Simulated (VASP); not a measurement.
Method: LDA (Ceperley-Alder, Perdew-Zunger), VASP's LDA PAW potentials (set 64) (plane waves; VASP 6.6.1).

Input for VASP

KPOINTS:
```
K-points
0
Gamma
  10 10 5
```

File POSCAR:
```
VS2
1
    3.0982009575    -0.0000000000     0.0000000000
   -1.5491004787     2.6831204978    -0.0000000000
    0.0000000000    -0.0000000000     5.5237097400
V S
1 2
Direct
  0.0000000000   0.0000000000   0.0000000000
  0.6666670000   0.3333330000   0.7363421452
  0.3333330000   0.6666670000   0.2636578548
```

INCAR:
```
! general
SYSTEM =VS2
PREC   =Accurate
ENCUT  =400   ! plane-wave cut-off (eV)
LREAL  =.FALSE.   ! projection in real space or not
LASPH  =.TRUE.   ! aspherical one-centre terms

! electronic loop
EDIFF  =1E-6   ! SCF stop (eV)
NELM   =100
ALGO   =Normal   ! blocked Davidson
LMAXMIX=4

! smearing
ISMEAR =1   ! Methfessel-Paxton
SIGMA  =0.1   ! width (eV)

! spin
ISPIN  =2

! ions
IBRION =2   ! conjugate gradients
NSW    =60
ISIF   =3
EDIFFG =-0.02   ! ionic stop

! output
LWAVE  =.FALSE.
LCHARG =.FALSE.
LORBIT =10
```

POTCAR, in this order: V_sv S (LDA.64 set). Program: vasp_std. The INCAR's line for the spin-polarised start is left out here.

The run has a spin-polarised start.

### Question
Estimate the energy per atom (σ→0), cell moment, volume per atom, band gap (on the k-mesh).

### Answer

The energy per atom (σ→0) comes out as -714.5 kJ/mol of atoms and the cell moment comes out as 0.00 μB. The band gap (on the k-mesh) is none (metal, semimetal or under 0.01 eV) and the volume per atom is 15.34 Å³/atom.

### OSZICAR
```
...
   3 F= -.22217252E+02 E0= -.22216726E+02  d E =-.511146E-04  mag=     0.0001
       N       E                     dE             d eps       ncg     rms          rms(c)
DAV:   1    -0.222173848258E+02   -0.13199E-03   -0.76222E-03  3712   0.751E-01    0.967E-02
DAV:   2    -0.222174891758E+02   -0.10435E-03   -0.36930E-03  4448   0.491E-01    0.140E-01
DAV:   3    -0.222173065075E+02    0.18267E-03   -0.15198E-03  4552   0.282E-01    0.246E-02
DAV:   4    -0.222173031297E+02    0.33777E-05   -0.39574E-05  3808   0.561E-02    0.219E-02
DAV:   5    -0.222173027022E+02    0.42752E-06   -0.14933E-06  2904   0.957E-03
   4 F= -.22217303E+02 E0= -.22216788E+02  d E =-.503036E-04  mag=     0.0000
```

The structure comes from a computed database's VS2 entry (P-3m1); how it stands against other phases isn't given here. This run relaxes it. Symmetry was kept, so distortions that lower it aren't found. The start is the result of an earlier pass.
